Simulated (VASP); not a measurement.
Output of a VASP run:

**OSZICAR**
```
...
DAV:   2    -0.345951644542E+01   -0.60996E+02   -0.56018E+02   500   0.138E+02
DAV:   3    -0.762874553399E+01   -0.41692E+01   -0.40320E+01   548   0.383E+01
DAV:   4    -0.771898900783E+01   -0.90243E-01   -0.89920E-01   480   0.564E+00
DAV:   5    -0.772021069712E+01   -0.12217E-02   -0.12216E-02   484   0.875E-01    0.427E+00
DAV:   6    -0.722618773397E+01    0.49402E+00   -0.73870E-01   444   0.400E+00    0.262E+00
DAV:   7    -0.714234631560E+01    0.83841E-01   -0.48236E-01   504   0.339E+00    0.106E+00
DAV:   8    -0.714470299592E+01   -0.23567E-02   -0.18363E-02   456   0.968E-01    0.506E-02
DAV:   9    -0.714467527976E+01    0.27716E-04   -0.70743E-04   480   0.194E-01    0.302E-02
DAV:  10    -0.714471745642E+01   -0.42177E-04   -0.93142E-05   472   0.685E-02    0.163E-02
DAV:  11    -0.714472673285E+01   -0.92764E-05   -0.11800E-05   480   0.240E-02    0.420E-03
DAV:  12    -0.714472741151E+01   -0.67866E-06   -0.15664E-06   488   0.795E-03    0.151E-03
DAV:  13    -0.714472764081E+01   -0.22931E-06   -0.40090E-07   452   0.399E-03    0.307E-04
DAV:  14    -0.714472764421E+01   -0.34016E-08   -0.86120E-09   272   0.655E-04
   1 F= -.71447276E+01 E0= -.71447272E+01  d E =-.714473E+01
       N       E                     dE             d eps       ncg     rms          rms(c)
DAV:   1    -0.714484675880E+01   -0.11912E-03   -0.81670E-04   488   0.163E-01    0.155E-02
DAV:   2    -0.714483363632E+01    0.13122E-04   -0.26639E-05   480   0.353E-02    0.899E-03
DAV:   3    -0.714482678093E+01    0.68554E-05   -0.18307E-05   492   0.224E-02    0.117E-03
DAV:   4    -0.714482686856E+01   -0.87636E-07   -0.12033E-06   452   0.676E-03    0.764E-04
DAV:   5    -0.714482687813E+01   -0.95654E-08   -0.33025E-08   280   0.136E-03
   2 F= -.71448269E+01 E0= -.71448265E+01  d E =-.992339E-04
       N       E                     dE             d eps       ncg     rms          rms(c)
DAV:   1    -0.714497913912E+01   -0.15227E-03   -0.24793E-03   480   0.284E-01    0.269E-02
DAV:   2    -0.714493919182E+01    0.39947E-04   -0.80743E-05   468   0.614E-02    0.157E-02
DAV:   3    -0.714491830178E+01    0.20890E-04   -0.55787E-05   500   0.391E-02    0.204E-03
DAV:   4    -0.714491856725E+01   -0.26547E-06   -0.36509E-06   440   0.118E-02    0.133E-03
DAV:   5    -0.714491859084E+01   -0.23590E-07   -0.99199E-08   292   0.236E-03
   3 F= -.71449186E+01 E0= -.71449183E+01  d E =-.190947E-03
       N       E                     dE             d eps       ncg     rms          rms(c)
DAV:   1    -0.714493397329E+01   -0.15406E-04   -0.31812E-04   488   0.102E-01    0.963E-03
DAV:   2    -0.714492888796E+01    0.50853E-05   -0.10313E-05   464   0.219E-02    0.560E-03
DAV:   3    -0.714492622847E+01    0.26595E-05   -0.71919E-06   508   0.140E-02    0.730E-04
DAV:   4    -0.714492626359E+01   -0.35118E-07   -0.46569E-07   416   0.421E-03
   4 F= -.71449263E+01 E0= -.71449260E+01  d E =-.198619E-03
       N       E                     dE             d eps       ncg     rms          rms(c)
DAV:   1    -0.714497508168E+01   -0.48853E-04   -0.41907E-04   424   0.136E-01    0.588E-03
DAV:   2    -0.714497570610E+01   -0.62441E-06   -0.18361E-05   472   0.291E-02    0.312E-03
DAV:   3    -0.714497543256E+01    0.27353E-06   -0.10829E-06   468   0.700E-03    0.131E-03
DAV:   4    -0.714497543438E+01   -0.18193E-08   -0.20786E-07   312   0.292E-03
   5 F= -.71449754E+01 E0= -.71449752E+01  d E =-.491708E-04
```

File OUTCAR:
```
------------------------ aborting loop because EDIFF is reached ----------------------------------------
  FORCE on cell =-STRESS in cart. coord.  units (eV):
  Direction    XX          YY          ZZ          XY          YZ          ZX
  --------------------------------------------------------------------------------------
  Total        0.0109124      0.0109124     -0.0144532      0.0000000      0.0000000      0.0000000
  in kB        0.1339056      0.1339056     -0.1773548      0.0000000      0.0000000      0.0000000
  external PRESSURE =       0.0301521 kB  Pullay stress =       0.0000000 kB
  volume of cell :      130.57
      direct lattice vectors                 reciprocal lattice vectors
     2.284134485 -3.956237139 -0.000000000     0.218901296 -0.126382717  0.000000000
     2.284134485  3.956237139  0.000000000     0.218901296  0.126382717  0.000000000
    -0.000000000 -0.000000000  7.224314946     0.000000000 -0.000000000  0.138421429
 POSITION                                       TOTAL-FORCE (eV/Angst)
 -----------------------------------------------------------------------------------
     -0.00000     -0.00000      0.00000         0.000000      0.000000      0.000000
      2.28413      1.31875      4.57064         0.000000      0.000000     -0.008262
      2.28413     -1.31875      2.65367        -0.000000     -0.000000      0.008262
      2.28413      1.31875      1.62196        -0.000000      0.000000     -0.001750
      2.28413     -1.31875      5.60236        -0.000000      0.000000      0.001750
 -----------------------------------------------------------------------------------
    total drift:                                0.000000      0.000000      0.000000
  FREE ENERGIE OF THE ION-ELECTRON SYSTEM (eV)
  ---------------------------------------------------
  free  energy   TOTEN  =        -7.1449754344 eV

  energy  without entropy=       -7.1449749538  energy(sigma->0) =       -7.14497519

 reached required accuracy - stopping structural energy minimisation
```
(Selected blocks of OUTCAR.)

### POSCAR
```
Mg3Sb2
1
    2.2865172011    -3.9603641248     0.0000000000
    2.2865172011     3.9603641248     0.0000000000
    0.0000000000     0.0000000000     7.2092662752
Mg Sb
3 2
Direct
  0.0000000000   0.0000000000   1.0000000000
  0.3333330000   0.6666670000   0.6334048649
  0.6666670000   0.3333330000   0.3665951351
  0.3333330000   0.6666670000   0.2243877124
  0.6666670000   0.3333330000   0.7756122876
```

Q: Write an INCAR and KPOINTS that could have produced this output.

A: Several could match; the one computed here: the input of the run itself, vdW-DF-cx, plane waves, VASP's PBE PAW potentials (set 64).

KPOINTS:
```
Automatic mesh
0
Gamma
6 6 3
0 0 0
```

### INCAR
```
! general
SYSTEM   = Mg3Sb2
PREC     = Accurate
ENCUT    = 520
LREAL    = .FALSE.
LASPH    = .TRUE.

! electronic loop
EDIFF    = 1E-7
NELM     = 100
ALGO     = Normal
LMAXMIX  = 4

! smearing
ISMEAR   = 0
SIGMA    = 0.05

! functional
GGA      = CX
LUSE_VDW = .TRUE.
AGGAC    = 0.0

! ions
IBRION   = 2
NSW      = 30
ISIF     = 4
EDIFFG   = -0.01

! output
LWAVE    = .FALSE.
LCHARG   = .FALSE.
```

POTCAR, in this order: Mg Sb (PBE.64 set). Program: vasp_std.

The compound is Mg3Sb2 in the a-la2o3 structure. This run relaxes it. Symmetry was kept, so distortions that lower it aren't found.
